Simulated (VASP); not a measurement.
These are PBEsol GGA, VASP's PBE PAW potentials (set 64) (plane waves; VASP) values and carry that method's errors.

Input for VASP

KPOINTS:
```
K-points
0
Gamma
  16 16 16
```

POSCAR:
```
Au
1
   -0.0000000000     2.0065852659     2.0065852659
    2.0065852659     0.0000000000     2.0065852659
    2.0065852659     2.0065852659     0.0000000000
Au
1
Direct
  0.0000000000   0.0000000000   0.0000000000
```

### INCAR
```
SYSTEM = Au
NELM = 100
ENCUT = 500
LREAL = .FALSE.   # projection in real space or not
ISMEAR = 1   # Methfessel-Paxton
EDIFFG = -0.02   # ionic stop
PREC = Accurate
ISIF = 3   # ions, shape and volume
SIGMA = 0.1
NSW = 40   # most ionic steps
PSTRESS = 100
ALGO = Normal   # blocked Davidson
LMAXMIX = 6   # l cut-off of mixed one-centre charges
LCHARG = .FALSE.
LWAVE = .FALSE.
IBRION = 2
EDIFF = 1E-6   # SCF stop (eV)
GGA = PS   # PBEsol
LASPH = .TRUE.   # aspherical one-centre terms
```

POTCAR, in this order: Au (PBE.64 set). Program: vasp_std.

Unless said otherwise, spin-orbit coupling is left out, though it shifts the bands of the heavy elements here.

**Question.** Estimate the energy per atom (σ→0), volume per atom, band gap (on the k-mesh).

**Answer.** 
The energy per atom (σ→0) comes out as -3.899 eV/atom and the band gap (on the k-mesh) is none (metal, semimetal or under 0.01 eV). The volume per atom is 16.18 Å³/atom.

File OSZICAR:
```
...
   2 F= -.28890994E+01 E0= -.28890339E+01  d E =0.901709E-04
       N       E                     dE             d eps       ncg     rms          rms(c)
DAV:   1    -0.390008962581E+01    0.18885E-02   -0.23570E-02  2659   0.174E+00    0.200E-01
DAV:   2    -0.389904012998E+01    0.10495E-02   -0.33580E-03  2633   0.572E-01    0.884E-02
DAV:   3    -0.389898574329E+01    0.54387E-04   -0.25560E-04  2683   0.150E-01    0.597E-02
DAV:   4    -0.389898750721E+01   -0.17639E-05   -0.85874E-06  2770   0.258E-02    0.151E-03
DAV:   5    -0.389898751097E+01   -0.37561E-08   -0.13832E-07  1339   0.393E-03
   3 F= -.28892076E+01 E0= -.28891412E+01  d E =-.180354E-04
```

The compound is Au in the fcc structure. This run relaxes it under an external pressure of 10 GPa. Symmetry was kept, so distortions that lower it aren't found.
